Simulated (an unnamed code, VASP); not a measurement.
# Cross-check of GeH (H-GeGe-H chair 5 layers, AA) between VASP and the unnamed code, part 2 of 2

Aim: how closely do two programs agree when they are given the same cell, functional and k mesh? Of the first pair: The structure shown is the start of the unnamed-code relaxation below; VASP solves that cell, so the two are compared at the walk's first step.

VASP 6.6.1 and the unnamed code.

So far: The structure; the unnamed code: relaxation, PBE with D3(BJ).

## 3. VASP: single point, PBE with D3(BJ), start cell, pair 1

Level of this step: PBE with D3(BJ); plane waves and PAW (H, Ge_d) (VASP).

The same cell, functional, mesh and smearing now go to VASP, with its own data sets.

Lines of VASP's logs that name or quote its potential files are left out.

The input, INCAR:

```
SYSTEM = GeH
PREC = Accurate
ENCUT = 410
EDIFF = 1E-06
NELM = 120
ISMEAR = -1
SIGMA = 0.05
LREAL = .FALSE.
ALGO = Normal
GGA = PE
IVDW = 12
NBANDS = 95
LORBIT = 11
LWAVE = .FALSE.
LCHARG = .FALSE.
ISIF = 2
LDIPOL = .TRUE.
IDIPOL = 3
DIPOL = 0.5 0.5 0.5
LVHAR = .TRUE.
LASPH = .TRUE.
GGA_COMPAT = .FALSE.
EFERMI = MIDGAP
NELMDL = -8
KPAR = 4
```

The input, POSCAR:

```
GeH
1.0
    3.9600000000      0.0000000000      0.0000000000
   -1.9800000000      3.4294610000      0.0000000000
    0.0000000000      0.0000000000     87.6000000000
H Ge
10 10
Direct
    0.6666667153      0.3333334305      0.3384703196
    0.3333333820      0.6666667638      0.3820776256
    0.6666667153      0.3333334305      0.4083333333
    0.3333333820      0.6666667638      0.4519406393
    0.6666667153      0.3333334305      0.4781963470
    0.3333333820      0.6666667638      0.5218036530
    0.6666667153      0.3333334305      0.5480593607
    0.3333333820      0.6666667638      0.5916666667
    0.6666667153      0.3333334305      0.6179223744
    0.3333333820      0.6666667638      0.6615296804
    0.6666667153      0.3333334305      0.3557077626
    0.3333333820      0.6666667638      0.3648401826
    0.6666667153      0.3333334305      0.4255707763
    0.3333333820      0.6666667638      0.4347031963
    0.6666667153      0.3333334305      0.4954337900
    0.3333333820      0.6666667638      0.5045662100
    0.6666667153      0.3333334305      0.5652968037
    0.3333333820      0.6666667638      0.5744292237
    0.6666667153      0.3333334305      0.6351598174
    0.3333333820      0.6666667638      0.6442922374
```

The input, KPOINTS:

```
Automatic mesh
0
Gamma
12 12 1
0 0 0
```

PAW data sets: H and Ge_d (PBE family, release 64).

Launch:

```console
$ mpirun -np 4 vasp_std
```

Numbers of over 12 decimals in the logs are rounded to 6 here.

What it wrote:

```text
[banner, memory and clock lines left out]
running    4 mpi-ranks, on    1 nodes
 distrk:  each k-point on    1 cores,    4 groups
 distr:  one band on    1 cores,    1 groups

 POSCAR found type information on POSCAR H Ge
 POSCAR found :  2 types and      20 ions
|                                                                             |
|               ----> ADVICE to this user running VASP <----                  |
|                                                                             |
|     You have a (more or less) 'large supercell' and for larger cells it     |
|     might be more efficient to use real-space projection operators.         |
|     Therefore, try LREAL= Auto in the INCAR file.                           |
|     Mind: For very accurate calculation, you might also keep the            |
|     reciprocal projection scheme (i.e. LREAL=.FALSE.).                      |
|                                                                             |

 LDA part: xc-table for (Slater+PW92), standard interpolation
|                                                                             |
|           W    W    AA    RRRRR   N    N  II  N    N   GGGG   !!!           |
|           W    W   A  A   R    R  NN   N  II  NN   N  G    G  !!!           |
|           W    W  A    A  R    R  N N  N  II  N N  N  G       !!!           |
|           W WW W  AAAAAA  RRRRR   N  N N  II  N  N N  G  GGG   !            |
|           WW  WW  A    A  R   R   N   NN  II  N   NN  G    G                |
|           W    W  A    A  R    R  N    N  II  N    N   GGGG   !!!           |
|                                                                             |
|     One of the lattice vectors is very long (>50 A), but AMIN is rather     |
|     large. This can spoil convergence since charge sloshing might occur     |
|     along the long lattice vector. If problems with convergence are         |
|     observed, try to decrease AMIN to a smaller value (e.g. 0.01).          |
|     Note: This warning only applies if the self-consistency cycle is        |
|     used.                                                                   |
|                                                                             |

 POSCAR, INCAR and KPOINTS ok, starting setup
 FFT: planning ... GRIDC
 FFT: planning ... GRID_SOFT
 FFT: planning ... GRID
 WAVECAR not read
 entering main loop
       N       E                     dE             d eps       ncg     rms          rms(c)
DAV:   1     0.128578550230E+04    0.12858E+04   -0.66771E+04  4194   0.180E+03
DAV:   2     0.129026347355E+03   -0.11568E+04   -0.11151E+04  4746   0.429E+02
DAV:   3    -0.676682725779E+02   -0.19669E+03   -0.19509E+03  5166   0.183E+02
DAV:   4    -0.793164184550E+02   -0.11648E+02   -0.11605E+02  4149   0.526E+01
DAV:   5    -0.798273668182E+02   -0.51095E+00   -0.51069E+00  5168   0.104E+01
DAV:   6    -0.798383800471E+02   -0.11013E-01   -0.11010E-01  4949   0.139E+00
DAV:   7    -0.798387724733E+02   -0.39243E-03   -0.39240E-03  5154   0.259E-01
DAV:   8    -0.798387903895E+02   -0.17916E-04   -0.17916E-04  5261   0.487E-02    0.122E+01
DAV:   9    -0.777190470486E+02    0.21197E+01   -0.85974E-01  4387   0.381E+00    0.697E+00
DAV:  10    -0.767486467807E+02    0.97040E+00   -0.26388E+00  4241   0.515E+00    0.979E-01
DAV:  11    -0.767564727777E+02   -0.78260E-02   -0.36364E-01  4165   0.378E+00    0.516E-01
DAV:  12    -0.767596457771E+02   -0.31730E-02   -0.37308E-02  4676   0.831E-01    0.286E-01
DAV:  13    -0.767620970595E+02   -0.24513E-02   -0.40666E-03  4123   0.900E-01    0.125E-01
DAV:  14    -0.767626526089E+02   -0.55555E-03   -0.29740E-03  4357   0.782E-01    0.597E-02
[...]
DAV:  23    -0.767634999892E+02   -0.75343E-04   -0.17733E-06  2994   0.231E-02    0.216E-03
DAV:  24    -0.767635171708E+02   -0.17182E-04   -0.61456E-07  2830   0.749E-03    0.109E-03
DAV:  25    -0.767635347504E+02   -0.17580E-04   -0.38567E-07  2714   0.819E-03    0.860E-04
DAV:  26    -0.767635513845E+02   -0.16634E-04   -0.27314E-07  2729   0.403E-03    0.473E-04
DAV:  27    -0.767635567263E+02   -0.53418E-05   -0.11676E-07  2706   0.392E-03    0.392E-04
DAV:  28    -0.767635588965E+02   -0.21702E-05   -0.49703E-08  2637   0.235E-03    0.237E-04
DAV:  29    -0.767635616361E+02   -0.27396E-05   -0.54880E-08  2604   0.268E-03    0.178E-04
DAV:  30    -0.767635620417E+02   -0.40561E-06   -0.13999E-08  2645   0.132E-03
   1 F= -.78854223E+02 E0= -.78854223E+02  d E =-.122112E-06
```

Parts of OUTCAR (step 3):

```text
ion  position               nearest neighbor table
   1  0.667  0.333  0.338-  11 1.51
   2  0.333  0.667  0.382-  12 1.51
   3  0.667  0.333  0.408-  13 1.51
   4  0.333  0.667  0.452-  14 1.51
   5  0.667  0.333  0.478-  15 1.51
   6  0.333  0.667  0.522-  16 1.51
   7  0.667  0.333  0.548-  17 1.51
   8  0.333  0.667  0.592-  18 1.51
   9  0.667  0.333  0.618-  19 1.51
  10  0.333  0.667  0.662-  20 1.51
  11  0.667  0.333  0.356-   1 1.51  12 2.42  12 2.42  12 2.42
  12  0.333  0.667  0.365-   2 1.51  11 2.42  11 2.42  11 2.42
  13  0.667  0.333  0.426-   3 1.51  14 2.42  14 2.42  14 2.42
  14  0.333  0.667  0.435-   4 1.51  13 2.42  13 2.42  13 2.42
  15  0.667  0.333  0.495-   5 1.51  16 2.42  16 2.42  16 2.42
  16  0.333  0.667  0.505-   6 1.51  15 2.42  15 2.42  15 2.42
  17  0.667  0.333  0.565-   7 1.51  18 2.42  18 2.42  18 2.42
  18  0.333  0.667  0.574-   8 1.51  17 2.42  17 2.42  17 2.42
  19  0.667  0.333  0.635-   9 1.51  20 2.42  20 2.42  20 2.42
  20  0.333  0.667  0.644-  10 1.51  19 2.42  19 2.42  19 2.42

  LATTYP: Found a hexagonal cell.
 ALAT       =     3.9600000000
 C/A-ratio  =    22.1212121212

 Subroutine GETGRP returns: Found 12 space group operations
 (whereof 12 operations were pure point group operations)

The static configuration has the point symmetry D_3d.

 Found     19 irreducible k-points:

   k-points           NKPTS =     19   k-points in BZ     NKDIM =     19   number of bands    NBANDS=     95

   dimension x,y,z NGX =    28 NGY =   28 NGZ =  588
   dimension x,y,z NGXF=    56 NGYF=   56 NGZF= 1176

   ENCUT  =  410.0 eV  30.13 Ry    5.49 a.u.   6.54  6.54144.63*2*pi/ulx,y,z

   NELECT =     150.0000    total number of electrons

 k-points in reciprocal lattice and weights: Automatic mesh
   0.00000000  0.00000000  0.00000000       0.007
   0.08333333  0.00000000  0.00000000       0.042
   0.16666667  0.00000000  0.00000000       0.042
   0.25000000  0.00000000  0.00000000       0.042
   0.33333333  0.00000000  0.00000000       0.042
   0.41666667  0.00000000  0.00000000       0.042
   0.50000000  0.00000000  0.00000000       0.021
   0.08333333  0.08333333  0.00000000       0.042
   0.16666667  0.08333333  0.00000000       0.083
[...]
0.33333333  0.25000000  0.00000000       0.083
   0.33333333  0.33333333  0.00000000       0.014

 dipolmoment           0.000000      0.000000     -0.000000 electrons x Angstroem

 average (electrostatic) potential at core
       1 -39.5984       2 -39.5988       3 -39.5993       4 -39.5992       5 -39.5993
       6 -39.5993       7 -39.5992       8 -39.5993       9 -39.5988      10 -39.5984
      11 -81.3949      12 -81.3946      13 -81.3950      14 -81.3950      15 -81.3950
      16 -81.3950      17 -81.3950      18 -81.3950      19 -81.3946      20 -81.3949

 E-fermi :  -1.9936

 k-point     1 :       0.0000    0.0000    0.0000
  band No.  band energies     occupation
    ...
     71      -2.7151      2.00000
     72      -2.7128      2.00000
     73      -2.7128      2.00000
     74      -2.7112      2.00000
     75      -2.7112      2.00000
     76      -1.3729      0.00001
     77      -1.3174      0.00000
     78      -1.2508      0.00000
     79      -1.1958      0.00000
     80      -1.1629      0.00000
    ...

 k-point     2 :       0.0833    0.0000    0.0000
  band No.  band energies     occupation
    ...
     71      -2.8920      2.00000
     72      -2.8899      2.00000
     73      -2.8872      2.00000
     74      -2.8847      2.00000
     75      -2.8830      2.00000
     76      -0.5958      0.00000
     77      -0.5527      0.00000
     78      -0.5011      0.00000
     79      -0.4593      0.00000
     80      -0.4348      0.00000
    ...

 k-point     3 :       0.1667    0.0000    0.0000
  band No.  band energies     occupation
    ...
     71      -3.2834      2.00000
     72      -3.2812      2.00000
     73      -3.2782      2.00000
     74      -3.2754      2.00000
     75      -3.2734      2.00000
     76      -0.2354      0.00000
     77      -0.1972      0.00000
     78      -0.1441      0.00000
     79      -0.0868      0.00000
     80      -0.0388      0.00000
    ...

 Edisp (eV)   -2.09066

  Total       3.29739     3.29739     5.85539     0.00000     0.00000     0.00000
  in kB       4.44075     4.44075     7.88572     0.00000     0.00000     0.00000
  external pressure =        5.59 kB  Pullay stress =        0.00 kB

  energy-cutoff  :      410.00
  volume of cell :     1189.67
      direct lattice vectors                 reciprocal lattice vectors
     3.960000000  0.000000000  0.000000000     0.252525253  0.145795505  0.000000000
    -1.980000000  3.429461000  0.000000000     0.000000000  0.291591011  0.000000000
     0.000000000  0.000000000 87.600000000     0.000000000  0.000000000  0.011415525

 POSITION                                       TOTAL-FORCE (eV/Angst)
 -----------------------------------------------------------------------------------
      1.98000      1.14315     29.65000        -0.000000     -0.000000     -0.571485
      0.00000      2.28631     33.47000        -0.000000     -0.000000      0.589179
      1.98000      1.14315     35.77000        -0.000000      0.000000     -0.588834
      0.00000      2.28631     39.59000        -0.000000      0.000000      0.589069
      1.98000      1.14315     41.89000        -0.000000     -0.000000     -0.589031
      0.00000      2.28631     45.71000        -0.000000      0.000000      0.589031
      1.98000      1.14315     48.01000         0.000000     -0.000000     -0.589069
      0.00000      2.28631     51.83000        -0.000000      0.000000      0.588834
      1.98000      1.14315     54.13000         0.000000      0.000000     -0.589179
      0.00000      2.28631     57.95000        -0.000000      0.000000      0.571485
      1.98000      1.14315     31.16000        -0.000000      0.000000      0.719709
      0.00000      2.28631     31.96000         0.000000      0.000000     -0.681572
      1.98000      1.14315     37.28000         0.000000      0.000000      0.696588
      0.00000      2.28631     38.08000         0.000000     -0.000000     -0.699722
      1.98000      1.14315     43.40000         0.000000      0.000000      0.699822
      0.00000      2.28631     44.20000        -0.000000      0.000000     -0.699822
      1.98000      1.14315     49.52000        -0.000000      0.000000      0.699722
      0.00000      2.28631     50.32000        -0.000000      0.000000     -0.696588
      1.98000      1.14315     55.64000        -0.000000     -0.000000      0.681572
      0.00000      2.28631     56.44000         0.000000     -0.000000     -0.719709
 -----------------------------------------------------------------------------------
    total drift:                               -0.000002     -0.001956      0.000000

  FREE ENERGIE OF THE ION-ELECTRON SYSTEM (eV)
  ---------------------------------------------------
  free  energy   TOTEN  =       -78.8542226505 eV

  energy  without entropy=      -78.8542225284  energy(sigma->0) =      -78.85422259

 vacuum level on the upper side and lower side of the slab         1.846         1.846

 total charge
# of ion       s       p       d       tot
------------------------------------------
    1        0.553   0.014   0.000   0.567
    2        0.553   0.014   0.000   0.567
    3        0.553   0.014   0.000   0.567
    4        0.553   0.014   0.000   0.567
    5        0.553   0.014   0.000   0.567
    6        0.553   0.014   0.000   0.567
    7        0.553   0.014   0.000   0.567
    8        0.553   0.014   0.000   0.567
    9        0.553   0.014   0.000   0.567
   10        0.553   0.014   0.000   0.567
   11        1.101   1.384  10.041  12.526
   12        1.101   1.384  10.041  12.526
   13        1.101   1.384  10.041  12.526
   14        1.101   1.384  10.041  12.526
   15        1.101   1.384  10.041  12.526
   16        1.101   1.384  10.041  12.526
   17        1.101   1.384  10.041  12.526
   18        1.101   1.384  10.041  12.526
   19        1.101   1.384  10.041  12.526
   20        1.101   1.384  10.041  12.526
--------------------------------------------------
tot         16.536  13.982 100.408 130.926

[... 3 further parts left out ...]
```

## 4. Side by side

Known differences besides the potentials themselves: the unnamed code cuts the interaction across the vacuum, VASP repeats the sheet with a dipole correction (LDIPOL); the cutoff is 420 eV in the unnamed code and 410 eV in VASP. Total energies have different zeros and are not compared.

Forces on 8 of the 20 atoms, those with the largest forces and the largest differences (eV/Å; atoms numbered as in POSCAR):

| atom | unnamed code x, y, z | VASP x, y, z |
| --- | --- | --- |
| H8 | 0.000, 0.000, 0.617 | 0.000, 0.000, 0.589 |
| Ge11 | 0.000, 0.000, 0.748 | 0.000, 0.000, 0.720 |
| Ge13 | 0.000, 0.000, 0.721 | 0.000, 0.000, 0.697 |
| Ge14 | 0.000, 0.000, -0.720 | 0.000, 0.000, -0.700 |
| Ge15 | 0.000, 0.000, 0.721 | 0.000, 0.000, 0.700 |
| Ge16 | 0.000, 0.000, -0.721 | 0.000, 0.000, -0.700 |
| Ge18 | 0.000, 0.000, -0.721 | 0.000, 0.000, -0.697 |
| Ge20 | 0.000, 0.000, -0.748 | 0.000, 0.000, -0.720 |

The forces differ by 15 meV/Å r.m.s., which is 4.0 % of the r.m.s. force of 0.372 eV/Å (both taken over all components). Where the cell holds vacuum, a pressure given here is an average over it and none of the material.

## 5. The unnamed code: relaxation, PBE with D3(BJ)

This run makes the geometry at which the two programs are then compared.

The structure compared here is the end of the unnamed-code relaxation.

This is the run of step 2 again, met here at its other cell.

## 6. VASP: single point, PBE with D3(BJ), relaxed cell, pair 2

The same cell, functional, mesh and smearing now go to VASP, with its own data sets.

INCAR is that of step 3.

The input, POSCAR:

```
GeH
1.0
    4.0486323240      0.0000000000      0.0000000000
   -2.0243161620      3.5062184432      0.0000000000
    0.0000000000      0.0000000000     87.6000000041
H Ge
10 10
Direct
    0.6666666666      0.3333333332      0.3680136811
    0.3333333332      0.6666666666      0.4117587480
    0.6666666666      0.3333333332      0.4232526369
    0.3333333332      0.6666666666      0.4668959105
    0.6666666666      0.3333333332      0.4781802767
    0.3333333332      0.6666666666      0.5218197233
    0.6666666666      0.3333333332      0.5331040895
    0.3333333332      0.6666666666      0.5767473631
    0.6666666666      0.3333333332      0.5882412520
    0.3333333332      0.6666666666      0.6319863189
    0.6666666666      0.3333333332      0.3857153895
    0.3333333332      0.6666666666      0.3941007106
    0.6666666666      0.3333333332      0.4409136862
    0.3333333332      0.6666666666      0.4492364990
    0.6666666666      0.3333333332      0.4958398508
    0.3333333332      0.6666666666      0.5041601492
    0.6666666666      0.3333333332      0.5507635010
    0.3333333332      0.6666666666      0.5590863138
    0.6666666666      0.3333333332      0.6058992894
    0.3333333332      0.6666666666      0.6142846105
```

KPOINTS is that of step 3.

Launch:

```console
$ mpirun -np 4 vasp_std
```

What it wrote:

```text
[banner, memory and clock lines left out]
running    4 mpi-ranks, on    1 nodes
[...]
[... a notice as in an earlier step ...]

 LDA part: xc-table for (Slater+PW92), standard interpolation
 [... a notice as in an earlier step ...]

 POSCAR, INCAR and KPOINTS ok, starting setup
[...]
entering main loop
       N       E                     dE             d eps       ncg     rms          rms(c)
DAV:   1     0.126242799555E+04    0.12624E+04   -0.66842E+04  4135   0.176E+03
DAV:   2     0.124147993434E+03   -0.11383E+04   -0.10964E+04  4794   0.415E+02
DAV:   3    -0.673794764208E+02   -0.19153E+03   -0.18975E+03  5199   0.180E+02
DAV:   4    -0.788967238345E+02   -0.11517E+02   -0.11464E+02  4140   0.525E+01
[...]
DAV:  28    -0.768622450081E+02   -0.28946E-05   -0.70430E-08  2604   0.478E-03    0.154E-04
DAV:  29    -0.768622469428E+02   -0.19347E-05   -0.61688E-08  2666   0.131E-03    0.195E-04
DAV:  30    -0.768622475972E+02   -0.65438E-06   -0.19505E-08  2597   0.138E-03
   1 F= -.79348567E+02 E0= -.79348564E+02  d E =-.638564E-05
```

OUTCAR, selected parts (step 6):

```text
 Edisp (eV)   -2.48632

  Total      -1.06470    -1.06470    -1.32967     0.00000     0.00000     0.00000
  in kB      -1.37178    -1.37178    -1.71318     0.00000     0.00000     0.00000
  external pressure =       -1.49 kB  Pullay stress =        0.00 kB

 POSITION                                       TOTAL-FORCE (eV/Angst)
 -----------------------------------------------------------------------------------
      2.02432      1.16874     32.23800        -0.000000      0.000000      0.021094
     -0.00000      2.33748     36.07007        -0.000000     -0.000000     -0.021882
      2.02432      1.16874     37.07693        -0.000000     -0.000000      0.021803
     -0.00000      2.33748     40.90008        -0.000000     -0.000000     -0.021990
      2.02432      1.16874     41.88859        -0.000000      0.000000      0.021870
     -0.00000      2.33748     45.71141         0.000000     -0.000000     -0.021870
      2.02432      1.16874     46.69992        -0.000000      0.000000      0.021990
     -0.00000      2.33748     50.52307        -0.000000     -0.000000     -0.021803
      2.02432      1.16874     51.52993        -0.000000      0.000000      0.021882
     -0.00000      2.33748     55.36200         0.000000     -0.000000     -0.021094
      2.02432      1.16874     33.78867        -0.000000     -0.000000     -0.018808
     -0.00000      2.33748     34.52322        -0.000000     -0.000000      0.019894
      2.02432      1.16874     38.62404        -0.000000      0.000000     -0.021215
     -0.00000      2.33748     39.35312         0.000000     -0.000000      0.017792
[...]
-----------------------------------------------------------------------------------
    total drift:                                0.000001      0.000002      0.000000

  FREE ENERGIE OF THE ION-ELECTRON SYSTEM (eV)
  ---------------------------------------------------
  free  energy   TOTEN  =       -79.3485673309 eV

  energy  without entropy=      -79.3485609453  energy(sigma->0) =      -79.34856414

[... 1 part as in an earlier step ...]

[... 2 further parts left out ...]
[key lines of the parts left out:]
E-fermi :  -2.6207
```

## 7. Side by side

Both answers:

| quantity | unnamed code | VASP | difference |
| --- | --- | --- | --- |
| gap on the k mesh (eV) | 0.854 | 0.860 | -0.006 |

The largest component of a force difference here is 24 meV/Å. A gap on the mesh is an upper bound, since the band edges may lie between its points. Where the cell holds vacuum, a pressure given here is an average over it and none of the material.

## 8. Summary of results

* r.m.s. force difference (single point, PBE with D3(BJ), start cell, pair 1): 4.0 % of the r.m.s. force
* r.m.s. force difference (single point, PBE with D3(BJ), relaxed cell, pair 2): 12 meV/Å

The r.m.s. force difference is 4.0 % of the r.m.s. force (single point, PBE with D3(BJ), start cell, pair 1), beyond the 3 % picked in this series as the mark of a large difference. What causes the difference of the single point, PBE with D3(BJ), start cell, pair 1 pair stays open here. What causes the difference of the single point, PBE with D3(BJ), relaxed cell, pair 2 pair stays open here. How closely two codes agree says nothing of how well the functional describes the real material.

[Lines on the potential files, build, host, timing and source positions are cut from VASP's logs without a mark.]

[Logs are printed without paths, hosts, clocks, repeated set-up lines and the standing remarks that a program may print on its own settings, such as how far it seeks lower states.]

[Hosts, paths, dates, database ids (printed as entryN), source tags and the programs' standing remarks are cut or masked in the printed files.]

[VASP runs that did not converge can be left out without a line of their own.]
